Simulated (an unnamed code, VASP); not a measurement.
# AlIn3N4 (random alloy of the wurtzite AlN-InN line, x = 0.75) in two plane-wave programs, part 2 of 2

Wanted: the spread between two codes on one cell, functional and k mesh. The structure shown is the end of the unnamed-code relaxation below.

VASP 6.6.1 and the unnamed code.

So far: The structure; the unnamed code: relaxation, LDA.

### Step 3. VASP: single point, LDA

Level of this step: LDA; plane waves and PAW (Al, N, In_d) (VASP).

The same cell, functional (in two slightly different forms), mesh and smearing now go to VASP, with its own data sets.

Lines of VASP's logs that name or quote its potential files are left out.

Contents of INCAR:

```
SYSTEM = AlIn3N4
PREC = Accurate
ENCUT = 600
EDIFF = 1E-06
NELM = 120
ISMEAR = 0
SIGMA = 0.025
LREAL = Auto
ALGO = Normal
GGA = CA
NBANDS = 336
LORBIT = 11
LWAVE = .FALSE.
LCHARG = .FALSE.
ISIF = 2
LASPH = .TRUE.
GGA_COMPAT = .FALSE.
EFERMI = MIDGAP
KPAR = 4
```

Contents of POSCAR:

```
AlIn3N4
1.0
   10.1955580000      0.0027820000      0.0023100000
   -5.0953700000      8.8173850000      0.0046690000
    0.0024860000      0.0072370000     10.9562270000
Al N In
9 36 27
Direct
    0.9979000000      0.0072500000      0.9995800000
    0.1043600000      0.2217600000      0.7559000000
    0.9949500000      0.3208200000      0.0014400000
    0.9923300000      0.3243200000      0.5011900000
    0.1039800000      0.8882800000      0.2436100000
    0.6786000000      0.0078600000      0.0048600000
    0.7845400000      0.2234300000      0.2510000000
    0.6740400000      0.0086400000      0.4954200000
    0.7829100000      0.5570000000      0.2464800000
    0.0902400000      0.2114500000      0.0533000000
    0.0089900000      0.9902600000      0.3088100000
    0.0937100000      0.2302900000      0.5786800000
    0.0096600000      0.0214000000      0.8237000000
    0.0982100000      0.5282000000      0.0557300000
    0.9801200000      0.3190000000      0.3259900000
    0.0954900000      0.5316500000      0.5519300000
    0.0071700000      0.3210500000      0.8271500000
    0.0978900000      0.9021700000      0.0684400000
    0.9921400000      0.6775300000      0.2921800000
    0.1084200000      0.8880800000      0.5632100000
    0.0023900000      0.6663700000      0.8160600000
    0.4455500000      0.2256700000      0.0594400000
    0.3096400000      0.9867700000      0.2981400000
    0.4479400000      0.2240000000      0.5545300000
    0.3342300000      0.9992800000      0.8132700000
    0.4436700000      0.5531500000      0.0566300000
    0.3267200000      0.3289700000      0.3133900000
    0.4459000000      0.5574100000      0.5590100000
    0.3104100000      0.3211800000      0.8001600000
    0.4707500000      0.9017100000      0.0571600000
    0.3308000000      0.6665600000      0.3072400000
    0.4690500000      0.9041500000      0.5511100000
    0.3315400000      0.6694400000      0.8066500000
    0.7923600000      0.2116300000      0.0726300000
    0.6803400000      0.0227300000      0.3207100000
    0.7870000000      0.2118000000      0.5540000000
    0.6694600000      0.0045200000      0.8332300000
    0.7767100000      0.5544400000      0.0761900000
    0.6918500000      0.3436100000      0.2932900000
    0.7778700000      0.5544300000      0.5570500000
    0.6699500000      0.3313700000      0.8146100000
    0.7905200000      0.9112300000      0.0507400000
    0.6796700000      0.6591500000      0.3003900000
    0.7669700000      0.9012800000      0.5560000000
    0.6700100000      0.6706700000      0.8109100000
    0.1023300000      0.2173000000      0.2470400000
    0.9983000000      0.0062300000      0.5015400000
    0.1000500000      0.5454800000      0.2510400000
    0.1048600000      0.5439200000      0.7498400000
    0.0003400000      0.6674800000      0.0093300000
    0.0001700000      0.6663300000      0.4893100000
    0.1087100000      0.8933200000      0.7562700000
    0.3313700000      0.9976400000      0.0062400000
    0.4481400000      0.2238200000      0.2519500000
    0.3318500000      0.9974700000      0.4936900000
    0.4445100000      0.2232700000      0.7497300000
    0.3214200000      0.3265200000      0.9952900000
    0.4469800000      0.5535300000      0.2496500000
    0.3208100000      0.3295300000      0.5071100000
    0.4431400000      0.5536200000      0.7516900000
    0.3320200000      0.6686000000      0.0004300000
    0.4522400000      0.8961600000      0.2510000000
    0.3313200000      0.6683600000      0.5012600000
    0.4542600000      0.8961600000      0.7485000000
    0.7848800000      0.2203800000      0.7499000000
    0.6761000000      0.3291600000      0.0095200000
    0.6751200000      0.3303500000      0.4907900000
    0.7796300000      0.5553900000      0.7493900000
    0.6736800000      0.6741500000      0.0044000000
    0.7824600000      0.8943000000      0.2468700000
    0.6695000000      0.6720300000      0.4953400000
    0.7823000000      0.8992000000      0.7533500000
```

Contents of KPOINTS:

```
Automatic mesh
0
Gamma
2 2 1
0 0 0
```

PAW data sets: Al, N and In_d (LDA family, release 64).

Run with:

```console
mpirun -np 8 vasp_std
```

Numbers of over 12 decimals in the logs are rounded to 6 here.

Log:

```text
[banner, memory and clock lines left out]
running    8 mpi-ranks, on    1 nodes
[...]
|                                                                             |
|           W    W    AA    RRRRR   N    N  II  N    N   GGGG   !!!           |
|           W    W   A  A   R    R  NN   N  II  NN   N  G    G  !!!           |
|           W    W  A    A  R    R  N N  N  II  N N  N  G       !!!           |
|           W WW W  AAAAAA  RRRRR   N  N N  II  N  N N  G  GGG   !            |
|           WW  WW  A    A  R   R   N   NN  II  N   NN  G    G                |
|           W    W  A    A  R    R  N    N  II  N    N   GGGG   !!!           |
|                                                                             |
|     For optimal performance we recommend to set                             |
|       NCORE = 2 up to number-of-cores-per-socket                            |
|     NCORE specifies how many cores store one orbital (NPAR=cpu/NCORE).      |
|     This setting can greatly improve the performance of VASP for DFT.       |
[...]
|     multi-core architectures or massively parallel machines. Do your        |
|     Unfortunately you need to use the default for GW and RPA                |
|     calculations (for HF NCORE is supported but not extensively tested      |
|     yet).                                                                   |
|                                                                             |

 LDA part: xc-table for (Slater(with rela. corr.)+CA(PZ))
 , standard interpolation
 POSCAR, INCAR and KPOINTS ok, starting setup
[...]
entering main loop
       N       E                     dE             d eps       ncg     rms          rms(c)
DAV:   1     0.929019005358E+04    0.92902E+04   -0.24467E+05  2688   0.245E+03
DAV:   2     0.209003941460E+04   -0.72002E+04   -0.69723E+04  2688   0.721E+02
DAV:   3    -0.101778461433E+03   -0.21918E+04   -0.20352E+04  2688   0.325E+02
DAV:   4    -0.542719785570E+03   -0.44094E+03   -0.42733E+03  3992   0.132E+02
[...]
DAV:  16    -0.478708481449E+03    0.82367E-05   -0.41727E-05  3424   0.205E-02    0.375E-02
DAV:  17    -0.478708479542E+03    0.19062E-05   -0.14461E-05  3696   0.140E-02    0.171E-02
DAV:  18    -0.478708479253E+03    0.28913E-06   -0.27605E-06  1992   0.556E-03
   1 F= -.47870848E+03 E0= -.47870848E+03  d E =-.353759E-60
```

Parts of OUTCAR (step 3):

```text
 POSITION                                       TOTAL-FORCE (eV/Angst)
 -----------------------------------------------------------------------------------
     10.13969      0.07394     10.95396         0.004838     -0.006219     -0.000333
     -0.06406      1.96110      8.28309        -0.001793     -0.002282     -0.004039
      8.50938      2.83157      0.01957        -0.004370      0.002950     -0.002076
      8.46607      2.86604      5.49496         0.001871      0.002899     -0.000864
     -3.46538      7.83436      2.67343        -0.000106     -0.001542      0.002715
      6.87867      0.07123      0.05485        -0.005376      0.004135      0.001557
      6.86099      1.97407      2.75287        -0.005010      0.001970     -0.008453
      6.82942      0.08164      5.42953        -0.002080      0.001089      0.001833
      5.14470      4.91525      2.70490        -0.001955     -0.004439      0.006384
     -0.15724      1.86507      0.58516        -0.000527      0.001274     -0.000059
     -4.95332      8.73376      3.38804         0.002916      0.000106      0.006496
     -0.21655      2.03500      6.34144        -0.005178      0.000303      0.008766
     -0.00850      0.19468      9.02477         0.001599      0.000919     -0.002836
     -1.68993      4.65802      0.61328        -0.001068     -0.005699     -0.004669
[...]
-----------------------------------------------------------------------------------
    total drift:                                0.017476      0.006320      0.003754

  FREE ENERGIE OF THE ION-ELECTRON SYSTEM (eV)
  ---------------------------------------------------
  free  energy   TOTEN  =      -478.7084792532 eV

  energy  without entropy=     -478.7084792532  energy(sigma->0) =     -478.70847925
```

The run ends at a pressure of 0.38 GPa, with forces up to 0.025 eV/Å.

### Step 4. Differences

Known differences besides the potentials themselves: the two LDA forms differ slightly; the cutoff is 420 eV in the unnamed code and 600 eV in VASP (PREC = Accurate, projectors in real space); VASP's log shows a relativistic correction to its local exchange, the unnamed code's none. Total energies have different zeros and are not compared.

Both answers:

```csv
quantity,unnamed code,VASP,difference
pressure (GPa),-0.01,0.38,-0.39
gap on the k mesh (eV),0.576,0.579,-0.003
```

The largest component of a force difference here is 20 meV/Å. A gap on the mesh is an upper bound, since the band edges may lie between its points.

### Step 5. What came out

| Quantity | Value |
| --- | --- |
| difference in gap on the k mesh (single point, LDA) | -0.0028 eV |

**Reading.** The difference in gap on the k mesh is -0.0028 eV (single point, LDA), within the 0.08 eV picked in this series as the mark of a large difference. How closely two codes agree says nothing of how well the functional describes the real material.

[Lines on the potential files, build, host, timing and source positions are cut from VASP's logs without a mark.]

[Logs are printed without paths, hosts, clocks, repeated set-up lines and the standing remarks that a program may print on its own settings, such as how far it seeks lower states.]

[Hosts, paths, dates, database ids (printed as entryN), source tags and the programs' standing remarks are cut or masked in the printed files.]

[VASP runs that did not converge can be left out without a line of their own.]
